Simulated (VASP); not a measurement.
Here is a VASP 6.6.1 calculation.

POSCAR

```
AlPCl2
1.0
    3.9298793619      0.0000000000      0.0000000000
   -1.9649396809      3.4033753613      0.0000000000
    0.0000000000      0.0000000000     33.9600000000
Al P Cl
1 1 2
Direct
    0.3333333333      0.6666666667      0.4832835651
    0.6666666667      0.3333333333      0.4606817159
    0.3333333333      0.6666666667      0.5450496190
    0.6666666667      0.3333333333      0.3996776795
```

File INCAR.step1:

```
PREC = Accurate
ENCUT = 520
ISMEAR = 0
SIGMA = 0.02
LREAL = F
LASPH = T
NELM = 100
LDIPOL = T
IDIPOL = 3
DIPOL = 0.5 0.5 0.472
NBANDS = 19
GGA = PE
ALGO = Normal
EDIFF = 1E-4
LWAVE = T
LCHARG = F
```

Contents of INCAR.step2:

```
PREC = Accurate
ENCUT = 520
EDIFF = 1E-6
ISMEAR = 0
SIGMA = 0.02
LREAL = F
LASPH = T
NELM = 100
ALGO = Normal
ISIF = 2
LWAVE = F
LCHARG = T
LDIPOL = T
IDIPOL = 3
DIPOL = 0.5 0.5 0.472
METAGGA = R2SCAN
LMIXTAU = T
LELF = T
LVHAR = T
LVACPOTAV = T
NBANDS = 19
ISTART = 1
```

File KPOINTS:

```
Automatic mesh
0
Gamma
  9 9 1
```

Potentials or basis: VASP PAW PBE potentials, release 64 (Al, P, Cl).

The run is started by

```bash
$ cat potpaw_PBE.64/Al/POTCAR potpaw_PBE.64/P/POTCAR potpaw_PBE.64/Cl/POTCAR > POTCAR
$ cp INCAR.step1 INCAR
$ mpirun -np 1 vasp_std > vasp.out
$ cp INCAR.step2 INCAR
$ mpirun -np 1 vasp_std > vasp.out
```

Problem. Predict the band gap on the k mesh.

Solution. 2.24 eV, direct.

Problem. Predict the largest force.

Solution. 0.261 eV/Å.

Problem. What does it give for the ionisation potential of the upper face?

Solution. 7.50 eV.

Forces in eV/Å, atoms in the order of the input:
```
Al   0.000  0.000  0.161
P    0.000  0.000 -0.197
Cl   0.000  0.000 -0.225
Cl   0.000  0.000  0.261
```

Caveat: the PAW data sets were made with another functional, which shifts forces and pressure a little.

Run time: the r2SCAN single point behind this (4 atoms in its input) took 8.3 min (wall time) on one MPI rank of Intel Xeon Platinum 8259CL (Skylake/Cascade Lake). The host was shared with other jobs, which can slow a run.
